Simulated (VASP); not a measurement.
A convergence study with VASP on HgS (zinc blende): one setting is varied, all else stays as given below, so the limit is that of these other settings. The cell's lengths are 1 % over those of the tabulated start and one atom is moved, so it is off equilibrium.

```yaml
crystal:
  lattice:
    - [0.00000, 2.95425, 2.95425]
    - [2.95425, 0.00000, 2.95425]
    - [2.95425, 2.95425, 0.00000]
  atoms:
    - { symbol: Hg, position: [0.00000, 0.00000, 0.00000] }
    - { symbol: S, position: [0.23974, 0.26026, 0.26026] }
```

The numbers are results of PBE GGA, VASP's PBE PAW potentials (set 64) (plane waves; VASP), not measurements. The tightest run used: 1000 eV cut-off, 9×9×9 Γ-centred mesh, Gaussian smearing of 0.050 eV, potentials Hg S.

Unless said otherwise, spin-orbit coupling is left out, though it shifts the bands of the heavy elements here. Gaps are read on the run's mesh, which can miss a band edge.

```json
[
 {"setting": "ENCUT = 150", "E (eV/atom)": "-1.2321", "pressure (GPa)": "-110.35", "gap on the mesh (eV)": "0.033", "plane waves": "221"},
 {"setting": "ENCUT = 200", "E (eV/atom)": "-2.1979", "pressure (GPa)": "-10.76", "gap on the mesh (eV)": "0.020", "plane waves": "338"},
 {"setting": "ENCUT = 250", "E (eV/atom)": "-2.2591", "pressure (GPa)": "1.95", "gap on the mesh (eV)": "0.017", "plane waves": "483"},
 {"setting": "ENCUT = 300", "E (eV/atom)": "-2.2619", "pressure (GPa)": "2.26", "gap on the mesh (eV)": "0.017", "plane waves": "620"},
 {"setting": "ENCUT = 350", "E (eV/atom)": "-2.2635", "pressure (GPa)": "2.42", "gap on the mesh (eV)": "0.017", "plane waves": "779"}
]
```

Q: These are the cheaper rows. Estimate the results at ENCUT = 1000, and how far the last row shown lies from them.

A: 
```csv
quantity,tightest run,last row shown is off by
E (eV/atom),-2.2651,0.0015
pressure (GPa),2.76,-0.34
gap on the mesh (eV),0.017,0.000
```

Left out are rungs that failed or repeat a setting and relaxations that didn't move; long series are thinned to 24 rows.

The compound is HgS in the zinc blende structure, metacinnabar; cinnabar is the stable form. The cell was not relaxed at this level, it is distorted from the ideal structure.
